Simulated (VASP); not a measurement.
```xyz
2
Lattice="0.0000 2.9850 2.9850 2.9850 0.0000 2.9850 2.9850 2.9850 0.0000" Properties=species:S:1:pos:R:3 pbc="T T T"
Eu     0.0000     0.0000     0.0000
S      2.9850     2.9850     2.9850
```

The base run (VASP): PBE GGA, plane waves, VASP's PBE PAW potentials (set 64). Numerical set-up: 400 eV cut-off, 7×7×7 Γ-centred mesh, Gaussian smearing of 0.050 eV, potentials Eu_2 S.

The 4f electrons are frozen in the core of the lanthanide potential, so 4f levels, which can set the real gap, and their magnetism are missing.

One setting is varied; ΔE counts from the most expensive setting. The base run took about 7 core-seconds. Costs are core time on shared hosts, one run each; read them as rough ratios.

Pressures at a finite cut-off, here 400 eV, hold a Pulay part, which wasn't tested here.

| setting | cost over the base run | electronic steps | ΔE (meV/atom) | pressure (GPa) |
|---|---|---|---|---|
| KGAMMA = .TRUE., KSPACING = 0.8, KPOINTS file removed | about 1/2 | 13 | 26.2 | -2.09 |
| KGAMMA = .TRUE., KSPACING = 0.5, KPOINTS file removed | within a factor of 2 | 12 | 4.7 | -2.37 |
| KGAMMA = .FALSE., KSPACING = 0.6, KPOINTS file removed | within a factor of 2 | 12 | -0.4 | -2.47 |
| KGAMMA = .FALSE., KSPACING = 0.4, KPOINTS file removed | within a factor of 2 | 13 | 1.0 | -2.44 |
| base run | reference | 12 | 0.1 | -2.46 |
| KGAMMA = .FALSE., KSPACING = 0.35, KPOINTS file removed | within a factor of 2 | 12 | 0.0 | -2.46 |

Left out are runs that failed, have no time on record or changed the cell.

The compound is EuS in the rock salt structure. The cell was not relaxed at this level.
